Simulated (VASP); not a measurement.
# KZn3Ge4P7 (a cell with a defect) in VASP: a series of runs, part 3 of 3

VASP 6.6.1. The steps go on from the part before.

## Step 4: Single point, PBEsol, collinear spin

File INCAR:

```
  PREC = Accurate
  ENCUT = 410
  EDIFF = 1E-6
  ISMEAR = -1
  SIGMA = 0.05
  LREAL = Auto
  LASPH = True
  NELM = 200
  ALGO = Normal
  ISIF = 2
  LWAVE = False
  LCHARG = True
  ISPIN = 2
  MAGMOM = 0 0 0.286 0.286 0 0 0.286 0 0 0.286 0.286 0 0.286 0 0.286
  LORBIT = 11
  GGA = PS
  LELF = True
  LVHAR = True
  NBANDS = 85
  NELECT = 134.0
  ISYM = -1
  GGA_COMPAT = False
```

File KPOINTS:

```
explicit points
1
Reciprocal
  0.25000000   0.25000000   0.25000000 1
```

File POSCAR:

```
KZn3Ge4P7
1.0
    5.4241330000     -0.0000440000     -0.0000150000
   -0.0000440000      5.4241330000     -0.0000150000
   -0.0000300000     -0.0000300000     10.7085280000
Zn Ge P K
3 4 7 1
Direct
    0.9982090000      0.0025290000      0.9986230000
    0.9977580000      0.4972560000      0.2492840000
    0.4997240000      0.9892430000      0.7500420000
    0.0030980000      0.0033930000      0.4989070000
    0.5056430000      0.9986550000      0.2508260000
    0.4994140000      0.5021530000      0.0011570000
    0.0059060000      0.4990860000      0.7521410000
    0.2526380000      0.2546750000      0.1242670000
    0.7474820000      0.7465570000      0.1225030000
    0.7489190000      0.2491210000      0.3779360000
    0.2520790000      0.7545780000      0.3783460000
    0.2537350000      0.7450450000      0.8728500000
    0.7502490000      0.7499760000      0.6249880000
    0.7530330000      0.2505880000      0.8747270000
    0.4962420000      0.4980230000      0.4977660000
```

Potentials or basis: VASP PAW PBE potentials, release 64 (Zn, Ge_d, P, K_sv).

The run is started by

```
> cat potpaw_PBE.64/Zn/POTCAR potpaw_PBE.64/Ge_d/POTCAR potpaw_PBE.64/P/POTCAR potpaw_PBE.64/K_sv/POTCAR > POTCAR
> mpirun -np 1 vasp_std > vasp.out
```

OUTCAR:

```text
PREC = Accurate
   ENCUT = 410
   EDIFF = 1E-6
   ISMEAR = -1
   LREAL = Auto
   LASPH = True
   NELM = 200
   ISIF = 2
   ISPIN = 2
   LORBIT = 11
   GGA = PS
   NELECT = 134.0
   ISYM = -1

 ion  position               nearest neighbor table
   1  0.998  0.003  0.999-  14 2.31   9 2.35   8 2.36  12 2.38
   2  0.998  0.497  0.249-   8 2.33   9 2.35  10 2.35  11 2.40
   3  0.500  0.989  0.750-  12 2.29  13 2.31  14 2.38
   4  0.003  0.003  0.499-  11 2.30  10 2.31  13 2.37
   5  0.506  0.999  0.251-  10 2.33   9 2.34  11 2.35   8 2.38
   6  0.499  0.502  0.001-   9 2.29   8 2.31  12 2.32  14 2.36
   7  0.006  0.499  0.752-  12 2.29  14 2.33  13 2.37
   8  0.253  0.255  0.124-   6 2.31   2 2.33   1 2.36   5 2.38
   9  0.747  0.747  0.123-   6 2.29   5 2.34   2 2.35   1 2.35
  10  0.749  0.249  0.378-  15 2.31   4 2.31   5 2.33   2 2.35
  11  0.252  0.755  0.378-   4 2.30  15 2.31   5 2.35   2 2.40
  12  0.254  0.745  0.873-   7 2.29   3 2.29   6 2.32   1 2.38
  13  0.750  0.750  0.625-   3 2.31   4 2.37  15 2.37   7 2.37
  14  0.753  0.251  0.875-   1 2.31   7 2.33   6 2.36   3 2.38
  15  0.496  0.498  0.498-  11 2.31  10 2.31  13 2.37

IMPORTANT INFORMATION: All symmetrisations will be switched off!
NOSYMM: (Re-)initialisation of all symmetry stuff for point group C_1.

----------------------------------------------------------------------------------------

                                     Primitive cell

  volume of cell :     315.0579

  direct lattice vectors                    reciprocal lattice vectors
     5.424133000 -0.000044000 -0.000015000     0.184361261  0.000001496  0.000000516
    -0.000044000  5.424133000 -0.000015000     0.000001496  0.184361261  0.000000516
    -0.000030000 -0.000030000 10.708528000     0.000000258  0.000000258  0.093383516

  length of vectors
     5.424133000  5.424133000 10.708528000     0.184361261  0.184361261  0.093383516

  position of ions in fractional coordinates (direct lattice)
     0.998209000  0.002529000  0.998623000
     0.997758000  0.497256000  0.249284000
     0.499724000  0.989243000  0.750042000
     0.003098000  0.003393000  0.498907000
     0.505643000  0.998655000  0.250826000
     0.499414000  0.502153000  0.001157000
     0.005906000  0.499086000  0.752141000
     0.252638000  0.254675000  0.124267000
     0.747482000  0.746557000  0.122503000
     0.748919000  0.249121000  0.377936000
     0.252079000  0.754578000  0.378346000
     0.253735000  0.745045000  0.872850000
     0.750249000  0.749976000  0.624988000
     0.753033000  0.250588000  0.874727000
     0.496242000  0.498023000  0.497766000

  ion indices of the primitive-cell ions
   primitive index   ion index
                 1           1
                 2           2
                 3           3
                 4           4
                 5           5
                 6           6
                 7           7
                 8           8
                 9           9
                10          10
                11          11
                12          12
                13          13
                14          14
                15          15

----------------------------------------------------------------------------------------

 KPOINTS: explicit points

Read explicit list of k-points.

[... 54 lines left out ...]
 spin polarized calculation
  energy-cutoff  :      410.00
  volume of cell :      315.06
 maximum number of plane-waves:      5954
 NGX is ok and might be reduce to    36
   NGX = 17   NGY = 17   NGZ = 35

 number of electron     133.9999961 magnetization       1.7038562

 Free energy of the ion-electron system (eV)
  ---------------------------------------------------
  ext. energy  EPLUGINS =         0.00000000
  ---------------------------------------------------
  free energy    TOTEN  =       -70.67194244 eV

  energy without entropy =      -70.62712166  energy(sigma->0) =      -70.64953205

 E-fermi :   3.5693     XC(G=0):  -9.6761

 val. band max:        3.4785914384   @ k =   0.2500   0.2500   0.2500
 cond. band min:       3.6577696565   @ k =   0.2500   0.2500   0.2500
 fundamental gap:      0.1791782181
 Fermi energy:         3.5693474432

 spin component 1

 k-point     1 :       0.2500    0.2500    0.2500
  band No.  band energies     occupation
      1     -26.0300      1.00000
      2     -20.8993      1.00000
      3     -20.8840      1.00000
      4     -20.8670      1.00000
      5     -20.8503      1.00000
      6     -20.8472      1.00000
[... 71 lines left out ...]
     78       7.5689      0.00000
     79       7.7855      0.00000
 Fermi energy:         3.5693474432

 spin component 2

 k-point     1 :       0.2500    0.2500    0.2500
  band No.  band energies     occupation
      1     -25.8973      1.00000
      2     -20.8941      1.00000
      3     -20.8774      1.00000
      4     -20.8619      1.00000
      5     -20.8464      1.00000
      6     -20.8361      1.00000
[... 71 lines left out ...]
     78       7.7036      0.00000
     79       7.8875      0.00000
 [bands above 79 left out]

------------------------ aborting loop because EDIFF is reached ----------------------------------------

  FORCE on cell =-STRESS in cart. coord.  units (eV):
  Direction    XX          YY          ZZ          XY          YZ          ZX
  --------------------------------------------------------------------------------------
  -------------------------------------------------------------------------------------
  Total       -8.8601230     -8.1416512    -11.1008822     -8.6523465      2.6902358      2.2254450
  in kB      -45.0567538    -41.4030789    -56.4517800    -44.0001392     13.6807685     11.3171482
  external PRESSURE =     -47.6372042 kB  Pullay stress =       0.0000000 kB

 VOLUME and BASIS-vectors are now :
 -----------------------------------------------------------------------------
  energy-cutoff  :      410.00
  volume of cell :      315.06
      direct lattice vectors                 reciprocal lattice vectors
     5.424133000 -0.000044000 -0.000015000     0.184361261  0.000001496  0.000000516
    -0.000044000  5.424133000 -0.000015000     0.000001496  0.184361261  0.000000516
    -0.000030000 -0.000030000 10.708528000     0.000000258  0.000000258  0.093383516

 POSITION                                       TOTAL-FORCE (eV/Angst)
 -----------------------------------------------------------------------------------
      5.41439      0.01364     10.69377        -0.082563     -0.124312      0.448408
      5.41194      2.69713      2.66944        -0.000540      0.091792      0.499616
      2.71050      5.36574      8.03182         0.306847      0.274298      0.660937
      0.01679      0.01839      5.34256        -0.247663     -0.347872      0.719387
      2.74262      5.41681      2.68595        -0.333034      0.004565      0.144515
      2.70887      2.72372      0.01237         0.188661     -0.126312     -0.192245
      0.03199      2.70709      8.05432        -0.381399     -0.004567     -0.128003
      1.37033      1.38138      1.33071        -0.173039     -0.731182     -0.204012
      4.05441      4.04939      1.31180         0.472093      0.516175     -0.144379
      4.06221      1.35122      4.04712         3.139281     -2.661527     -2.365156
      1.36727      4.09291      4.05151        -2.929259      2.902511     -2.795081
      1.37623      4.04119      9.34692        -0.030098     -0.028701     -0.123296
      4.06940      4.06792      6.69268         3.187951      2.403124      2.012285
      4.08451      1.35916      9.36702        -0.597190      0.294930     -0.697575
      2.69165      2.70131      5.33033        -2.520049     -2.462923      2.164600
 -----------------------------------------------------------------------------------
    total drift:                               -0.003002      0.003073     -0.008142

  FREE ENERGIE OF THE ION-ELECTRON SYSTEM (eV)
  ---------------------------------------------------
  free  energy   TOTEN  =       -70.6719424435 eV

  energy  without entropy=      -70.6271216580  energy(sigma->0) =      -70.64953205

 total charge

# of ion       s       p       d       tot
------------------------------------------
    1        0.583   0.535   9.732  10.851
    2        0.568   0.548   9.729  10.845
    3        0.611   0.428   9.734  10.774
    4        1.153   1.065  10.048  12.266
    5        1.092   1.182  10.072  12.345
    6        1.086   1.219  10.081  12.387
    7        1.147   1.073  10.044  12.265
    8        1.033   1.417   0.000   2.450
    9        1.030   1.439   0.000   2.470
   10        1.084   1.418   0.000   2.502
   11        1.084   1.411   0.000   2.496
   12        1.030   1.440   0.000   2.470
   13        1.076   1.406   0.000   2.482
   14        1.026   1.430   0.000   2.456
   15        2.016   5.561   0.222   7.798
--------------------------------------------------
tot         15.619  21.573  69.663 106.855

 magnetization (x)

# of ion       s       p       d       tot
------------------------------------------
    1        0.001   0.004   0.006   0.011
    2       -0.001   0.010   0.013   0.022
    3        0.002   0.019   0.008   0.029
    4        0.003   0.035   0.006   0.044
    5        0.002   0.004   0.011   0.017
    6        0.000  -0.002   0.005   0.003
    7        0.008   0.024   0.004   0.036
    8        0.003   0.048   0.000   0.051
    9        0.002   0.054   0.000   0.056
   10        0.012   0.147   0.000   0.159
   11        0.012   0.150   0.000   0.162
   12        0.002   0.037   0.000   0.039
   13        0.010   0.156   0.000   0.166
   14        0.002   0.029   0.000   0.031
   15        0.004   0.059   0.056   0.119
--------------------------------------------------
tot          0.062   0.775   0.108   0.945
```

It took 78 s on 1 thread of Intel Xeon 6975P-C (Granite Rapids), shared host; peak memory 0.36 GiB.

Results:

- Free energy: -70.6719 eV
- Largest force: 4.982 eV/Å
- Net moment: 1.70 μB per cell
- Site moments: Zn +0.01, +0.02, +0.03; Ge +0.04, +0.02, +0.00 (each value once); P +0.05, +0.06, +0.16, +0.04, +0.17, +0.03 (each value once); K +0.12 μB
- Valence electrons inside the program's atomic spheres: Zn 10.85, 10.77 (each value once); Ge 12.27, 12.35, 12.39 (each value once); P 2.45, 2.47, 2.50, 2.48, 2.46 (each value once); K 7.80

Forces in eV/Å, atoms in the order of the input:
```
Zn  -0.083 -0.124  0.448
Zn  -0.001  0.092  0.500
Zn   0.307  0.274  0.661
Ge  -0.248 -0.348  0.719
Ge  -0.333  0.005  0.145
Ge   0.189 -0.126 -0.192
Ge  -0.381 -0.005 -0.128
P   -0.173 -0.731 -0.204
P    0.472  0.516 -0.144
P    3.139 -2.662 -2.365
P   -2.929  2.903 -2.795
P   -0.030 -0.029 -0.123
P    3.188  2.403  2.012
P   -0.597  0.295 -0.698
K   -2.520 -2.463  2.165
```

Levels at points of the mesh, in eV from the Fermi level:
Spin up:
```csv
k point,band 66,band 67,band 68,band 69,band 70,band 71
"(0.25, 0.25, 0.25)",-0.68,-0.23,-0.09,0.49,1.83,2.16
```
Spin down:
| k point | band 63 | band 64 | band 65 | band 66 | band 67 | band 68 | band 69 | band 70 |
| --- | --- | --- | --- | --- | --- | --- | --- | --- |
| (0.25, 0.25, 0.25) | -1.32 | -0.99 | -0.69 | -0.54 | 0.09 | 0.28 | 0.66 | 1.94 |

Caveat: the cell carries a net charge on a neutralising background, which shifts energy and pressure; the cell is charged against a uniform background, so pressure and absolute levels hang on convention; a moment this small can come from the mesh or the smearing; the PAW data sets were made with another functional, which shifts forces and pressure a little.

## Step 5: Single point, PBEsol+D3(BJ), collinear spin

File INCAR:

```
SYSTEM = KZn3Ge4P7
  PREC = Accurate
  ENCUT = 410
  EDIFF = 1E-6
  ISMEAR = -1
  SIGMA = 0.05
  LREAL = Auto
  LASPH = .True.
  NELM = 200
  ALGO = Normal
  ISIF = 2
  LWAVE = .False.
  LCHARG = .False.
  ISPIN = 2
  MAGMOM = 0 0 0.286 0.286 0 0 0.286 0 0 0.286 0.286 0 0.286 0 0.286
  LORBIT = 11
  GGA = PS
  IVDW = 12
  NELECT = 134.0
  ISYM = -1
  NBANDS = 85
  GGA_COMPAT = .False.
```

KPOINTS is that of step 4.

POSCAR is that of step 4.

The run is started by

```
> cat potpaw_PBE.64/Zn/POTCAR potpaw_PBE.64/Ge_d/POTCAR potpaw_PBE.64/P/POTCAR potpaw_PBE.64/K_sv/POTCAR > POTCAR
> mpirun -np 1 vasp_std > vasp.out
```

It took 67 s on 1 thread of Intel Xeon 6975P-C (Granite Rapids), shared host; peak memory 0.37 GiB.

Results (log left out):

```
Free energy                                           : -74.9350 eV
Largest force                                         : 4.985 eV/Å
Net moment                                            : 1.70 μB per cell
Site moments                                          : Zn +0.01, +0.02, +0.03; Ge +0.04, +0.02, +0.00 (each value once); P +0.05, +0.06, +0.16, +0.04, +0.17, +0.03 (each value once); K +0.12 μB
Valence electrons inside the program's atomic spheres : Zn 10.85, 10.77 (each value once); Ge 12.27, 12.35, 12.39 (each value once); P 2.45, 2.47, 2.50, 2.48, 2.46 (each value once); K 7.80
Dispersion energy per atom                            : -0.284 eV
```

Forces in eV/Å, atoms in the order of the input:
```
Zn  -0.082 -0.124  0.456
Zn   0.000  0.092  0.492
Zn   0.304  0.278  0.665
Ge  -0.244 -0.344  0.715
Ge  -0.334  0.005  0.136
Ge   0.188 -0.127 -0.184
Ge  -0.378 -0.008 -0.122
P   -0.174 -0.733 -0.205
P    0.473  0.518 -0.145
P    3.138 -2.661 -2.372
P   -2.928  2.902 -2.802
P   -0.031 -0.028 -0.116
P    3.187  2.402  2.013
P   -0.596  0.294 -0.691
K   -2.522 -2.465  2.159
```

Levels at points of the mesh, in eV from the Fermi level:
Spin up:
| k point | band 66 | band 67 | band 68 | band 69 | band 70 | band 71 |
| --- | --- | --- | --- | --- | --- | --- |
| (0.25, 0.25, 0.25) | -0.68 | -0.23 | -0.09 | 0.49 | 1.83 | 2.16 |
Spin down:
| k point | band 64 | band 65 | band 66 | band 67 | band 68 | band 69 |
| --- | --- | --- | --- | --- | --- | --- |
| (0.25, 0.25, 0.25) | -0.99 | -0.69 | -0.54 | 0.09 | 0.28 | 0.66 |

Caveat: the cell carries a net charge on a neutralising background, which shifts energy and pressure; the cell is charged against a uniform background, so pressure and absolute levels hang on convention; three body term missing; a moment this small can come from the mesh or the smearing; the PAW data sets were made with another functional, which shifts forces and pressure a little.
